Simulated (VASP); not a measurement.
Given:

```
BaGaSnH
1.0
    4.60499     0.00000     0.00000
   -2.30250     3.98804     0.00000
    0.00000     0.00000     5.38146
Ba Ga Sn H
1 1 1 1
Cartesian
  0.00000   2.65869   0.00055
  4.60499   0.00000   2.22388
  2.30250   1.32935   2.91592
  2.30250   3.98804   0.47628
```

The numbers are results of PBE GGA, VASP's PBE PAW potentials (set 64) (plane waves; VASP 6.6.1), not measurements. Settings: 400 eV cut-off, Gaussian smearing of 0.050 eV, potentials Ba_sv Ga_d Sn_d H.

Unless said otherwise, spin-orbit coupling is left out, though it shifts the bands of the heavy elements here.

**Question.** Give the energies of bands 15 to 22 at the high-symmetry points, in eV from the valence-band maximum.

**Answer.** 
```json
[
 {"band": "15", "Γ": "-9.21", "M": "-7.32", "K": "-6.79", "A": "-8.57", "L": "-7.62", "H": "-6.89"},
 {"band": "16", "Γ": "-4.60", "M": "-6.50", "K": "-6.70", "A": "-5.64", "L": "-5.99", "H": "-6.86"},
 {"band": "17", "Γ": "-1.35", "M": "-3.21", "K": "-3.13", "A": "-0.20", "L": "-3.68", "H": "-3.55"},
 {"band": "18", "Γ": "-0.56", "M": "-1.25", "K": "-2.90", "A": "0.00", "L": "-1.74", "H": "-2.35"},
 {"band": "19", "Γ": "-0.56", "M": "-0.81", "K": "-0.88", "A": "0.00", "L": "-1.23", "H": "-0.90"},
 {"band": "20", "Γ": "0.50", "M": "0.51", "K": "0.73", "A": "0.04", "L": "1.45", "H": "2.60"},
 {"band": "21", "Γ": "3.08", "M": "1.56", "K": "2.41", "A": "1.33", "L": "2.93", "H": "3.25"},
 {"band": "22", "Γ": "3.08", "M": "2.58", "K": "3.32", "A": "1.33", "L": "3.47", "H": "3.31"}
]
```

The gap is direct, 0.03 eV, from the valence maximum at A to the conduction minimum at A.

The structure comes from a computed database's BaGaSnH entry (P3m1); how it stands against other phases isn't given here. It was relaxed first.
